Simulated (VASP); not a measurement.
The cell holds one Zr (hcp) (0 0 0 1) slab, with vacuum along c, ions free to move until forces fall under 0.03 eV/Å, no reconstruction beyond this cell, dipole correction on.

Consider the following.

```
CELL_PARAMETERS angstrom
      3.18139     0.00000     0.00000
     -1.59070     2.75517     0.00000
      0.00000     0.00000    25.20253
ATOMIC_POSITIONS crystal
  Zr 0.66667 0.33333 0.44758
  Zr 0.33333 0.66667 0.35210
  Zr 0.66667 0.33333 0.64790
  Zr 0.33333 0.66667 0.55242
```

Calculation: PBEsol GGA, VASP's PBE PAW potentials (set 64) (plane waves; VASP 6.6.1). Settings: 400 eV cut-off, 10×10×1 Γ-centred mesh, first-order Methfessel-Paxton smearing of 0.10 eV, potentials Zr_sv.

```yaml
surface_energy: 112 meV/Å²
work_function: 4.30 eV
band gap (on the k-mesh): none (metal, semimetal or under 0.01 eV)
```

The cell is a thin slab with vacuum, built from Zr (hcp): (001) face.
